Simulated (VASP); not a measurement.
Method: LDA (Ceperley-Alder, Perdew-Zunger), VASP's LDA PAW potentials (set 64) (plane waves; VASP 6.6.1).

VASP ran on this input.

**POSCAR**
```
PbI2
1.0
  1.8277582971  -3.1657731747   0.0000000000
  1.8277582971   3.1657731747   0.0000000000
  0.0000000000   0.0000000000   6.7334939594
Pb I
1 2
Cart
  0.0000000000   0.0000000000   0.0000000000
  1.8277582971   1.0552598354   2.1215396239
  1.8277582971  -1.0552598354   4.6119543355
```

**INCAR**
```
ALGO = Normal
EDIFF = 1E-6
EDIFFG = -0.02
ENCUT = 500
IBRION = 2
ISIF = 3
ISMEAR = 1
LASPH = .True.
LCHARG = .False.
LMAXMIX = 4
LREAL = .False.
LWAVE = .False.
NELM = 100
NSW = 40
PREC = Accurate
PSTRESS = 200
SIGMA = 0.1
SYSTEM = PbI2
```

### KPOINTS
```
Regular mesh
0
gamma
10 10 5
0 0 0
```

POTCAR, in this order: Pb_d I (LDA.64 set). Program: vasp_std.

Output

### OSZICAR
```
       N       E                     dE             d eps       ncg     rms          rms(c)
DAV:   1     0.240252486023E+03    0.24025E+03   -0.12590E+04  2096   0.150E+03
DAV:   2     0.145832041433E+02   -0.22567E+03   -0.21996E+03  2262   0.361E+02
DAV:   3    -0.748014236914E+01   -0.22063E+02   -0.21142E+02  2776   0.114E+02
DAV:   4    -0.830836210196E+01   -0.82822E+00   -0.82376E+00  2846   0.219E+01
DAV:   5    -0.832764518280E+01   -0.19283E-01   -0.19274E-01  2702   0.326E+00    0.102E+01
DAV:   6    -0.825479970370E+01    0.72845E-01   -0.13669E-01  3080   0.354E+00    0.631E+00
DAV:   7    -0.824202258633E+01    0.12777E-01   -0.10782E-01  2310   0.219E+00    0.411E-01
DAV:   8    -0.823991980947E+01    0.21028E-02   -0.14221E-02  2314   0.111E+00    0.309E-01
DAV:   9    -0.823981117035E+01    0.10864E-03   -0.12978E-03  2294   0.246E-01    0.108E-01
DAV:  10    -0.823981114245E+01    0.27895E-07   -0.10757E-04  2560   0.740E-02    0.452E-02
DAV:  11    -0.823980879714E+01    0.23453E-05   -0.15318E-05  2756   0.349E-02    0.982E-03
DAV:  12    -0.823980897741E+01   -0.18026E-06   -0.18006E-06  1610   0.976E-03
   1 F= 0.14874044E+01 E0= 0.14873979E+01  d E =0.148740E+01
       N       E                     dE             d eps       ncg     rms          rms(c)
DAV:   1    -0.831037859945E+01   -0.70570E-01   -0.27480E-01  2720   0.848E+00    0.553E-01
DAV:   2    -0.830332916967E+01    0.70494E-02   -0.15464E-02  2660   0.218E+00    0.194E-01
DAV:   3    -0.830194078967E+01    0.13884E-02   -0.48313E-03  2708   0.109E+00    0.794E-02
DAV:   4    -0.830192755814E+01    0.13232E-04   -0.13570E-04  2186   0.102E-01    0.857E-02
DAV:   5    -0.830192090801E+01    0.66501E-05   -0.40575E-05  3050   0.788E-02    0.249E-02
DAV:   6    -0.830192022952E+01    0.67848E-06   -0.72614E-06  2404   0.347E-02
   2 F= 0.14874869E+01 E0= 0.14873768E+01  d E =0.825497E-04
       N       E                     dE             d eps       ncg     rms          rms(c)
DAV:   1    -0.827142076059E+01    0.30500E-01   -0.77983E-02  2722   0.447E+00    0.299E-01
DAV:   2    -0.826938414810E+01    0.20366E-02   -0.44682E-03  2658   0.118E+00    0.103E-01
DAV:   3    -0.826899592858E+01    0.38822E-03   -0.13327E-03  2718   0.582E-01    0.423E-02
DAV:   4    -0.826899147838E+01    0.44502E-05   -0.40212E-05  2278   0.570E-02    0.444E-02
DAV:   5    -0.826898944560E+01    0.20328E-05   -0.11186E-05  2992   0.391E-02    0.128E-02
DAV:   6    -0.826898937040E+01    0.75205E-07   -0.14596E-06  1284   0.145E-02
   3 F= 0.14871623E+01 E0= 0.14871033E+01  d E =-.242069E-03
       N       E                     dE             d eps       ncg     rms          rms(c)
DAV:   1    -0.827119448368E+01   -0.22050E-02   -0.11113E-02  2150   0.642E-01    0.479E-02
DAV:   2    -0.827121952968E+01   -0.25046E-04   -0.50960E-04  2470   0.165E-01    0.230E-02
DAV:   3    -0.827121314414E+01    0.63855E-05   -0.17311E-05  2934   0.568E-02    0.158E-02
DAV:   4    -0.827121148972E+01    0.16544E-05   -0.26504E-06  1660   0.239E-02    0.616E-03
DAV:   5    -0.827121148128E+01    0.84401E-08   -0.15189E-06  1390   0.112E-02
   4 F= 0.14870046E+01 E0= 0.14869194E+01  d E =-.157682E-03
```

### OUTCAR
```
------------------------ aborting loop because EDIFF is reached ----------------------------------------
  FORCE on cell =-STRESS in cart. coord.  units (eV):
  Direction    XX          YY          ZZ          XY          YZ          ZX
  --------------------------------------------------------------------------------------
  Total        9.7541341      9.7541622      9.7303526     -0.0000000      0.0000000      0.0000000
  in kB      199.9163375    199.9169116    199.4289223     -0.0000000      0.0000000      0.0000000
  external PRESSURE =      -0.2459429 kB  Pullay stress =     200.0000000 kB
  volume of cell :       78.17
      direct lattice vectors                 reciprocal lattice vectors
     1.829827165 -3.169358170 -0.000000000     0.273249851 -0.157760648  0.000000000
     1.829827165  3.169358170 -0.000000000     0.273249851  0.157760648  0.000000000
    -0.000000000 -0.000000000  6.739685503     0.000000000  0.000000000  0.148374876
  FREE ENERGIE OF THE ION-ELECTRON SYSTEM (eV)
  ---------------------------------------------------
  free  energy   TOTEN  =        -8.2712114813 eV

  energy  without entropy=       -8.2714671481  energy(sigma->0) =       -8.27129670
  enthalpy is  TOTEN    =         1.4870046460 eV   P V=        9.7582161273

 reached required accuracy - stopping structural energy minimisation
```
(Selected blocks of OUTCAR.)

### CONTCAR
```
PbI2
   1.00000000000000
     1.8298271652308635   -3.1693581704339837   -0.0000000000000000
     1.8298271652308635    3.1693581704339837   -0.0000000000000000
    -0.0000000000000000   -0.0000000000000000    6.7396855025618283
  Pb              I
     1     2
Direct
     0.0000000000000000    0.0000000000000000    0.0000000000000000
     0.3333330000000032    0.6666669999999968    0.3145386033267822
     0.6666669999999968    0.3333330000000032    0.6854613966732178
```

The compound is PbI2 in the 1T layered structure. This run relaxes it under an external pressure of 20 GPa. Symmetry was kept, so distortions that lower it aren't found.
